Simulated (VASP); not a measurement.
```xyz
4
Lattice="1.5950 -2.7626 0.0000 1.5950 2.7626 0.0000 0.0000 0.0000 5.1900" Properties=species:S:1:pos:R:3 pbc="T T T"
Ga     1.5950    -0.9209     2.5950
Ga     1.5950     0.9209     0.0000
N      1.5950    -0.9209     4.5516
N      1.5950     0.9209     1.9566
```

The base run (VASP): PBE GGA, plane waves, VASP's PBE PAW potentials (set 64). Run with 520 eV cut-off, 9×9×5 Γ-centred mesh, Gaussian smearing of 0.050 eV, potentials Ga_d N.

The base run took about 10 core-seconds. The timings are rough (shared machines, no repeats); factors under 2 mean little.

Pressures at a finite cut-off hold a Pulay part. With the base run's potentials it is small: the pressure is 5.16 GPa at 520 eV and 5.19 GPa at 800 eV. For the other potentials it wasn't tested.

```tsv
setting	cost over the base run	electronic steps	bands	pressure (GPa)
POTCAR Ga N (PBE.64 set)	within a factor of 2	13	12	11.03
POTCAR Ga_d N_s (PBE.64 set)	within a factor of 2	14	22	5.24
base run	reference	14	22	5.16
ENCUT = 800	about 2 times	14	22	5.19
ENCUT = 800, POTCAR Ga_h N (PBE.64 set)	about 2 times	14	22	5.46
ENCUT = 800, POTCAR Ga_d N_h (PBE.64 set)	about 3 times	15	22	3.99
```

Left out are runs that failed, have no time on record or changed the cell.

The compound is GaN in the wurtzite structure. The cell was not relaxed at this level.
